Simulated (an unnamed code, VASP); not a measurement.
# Two plane-wave programs on BeB

```xyz
2
Lattice="2.3968 0.0000 0.0000 0.0000 2.3968 0.0000 0.0000 0.0000 2.3968" Properties=species:S:1:pos:R:3 pbc="T T T"
Be    0.0000    0.0000    0.0000
B     1.1984    1.1984    1.1984
```

Change from the starting cell: species swapped into the MnNi type (Pm-3m, No. 221).

Alike in both runs: functional PBE; k mesh 22 × 22 × 22; occupations gaussian, width 0.1 eV; no spin polarisation.

The unnamed code relaxed the structure, and its values are those at the end. VASP's run is a single point on that final structure, the one shown.

```csv
,VASP,unnamed code
version,VASP 6.6.1,unnamed code
potentials or method,"VASP PAW PBE potentials, release 64 (Be, B)","scalar-relativistic, plane waves, PAW"
plane-wave cutoff (eV),520,420
valence electrons in the cell,5,5
```

```tsv
	VASP	unnamed code	unnamed code less VASP
gap on the k mesh at the Fermi level (eV)	none	none	-
pressure (GPa)	0.1	0.0	-0.13
```

A gap of «none» marks a metal or a gap that the smearing closes.

Time and hardware:

- unnamed code: 18 s of wall time on 1 thread of an Intel Xeon Platinum 8488C (Sapphire Rapids), started by `dft run input.yaml --threads 1 --pin off --max-ram 2048MiB --backend cpu --events-out ev --progress --plain --runs-dir out`.

Each run was timed once on a shared host, so it is rough. The unnamed code's time covers its whole relaxation, of 4 steps. The unnamed code was a development build.
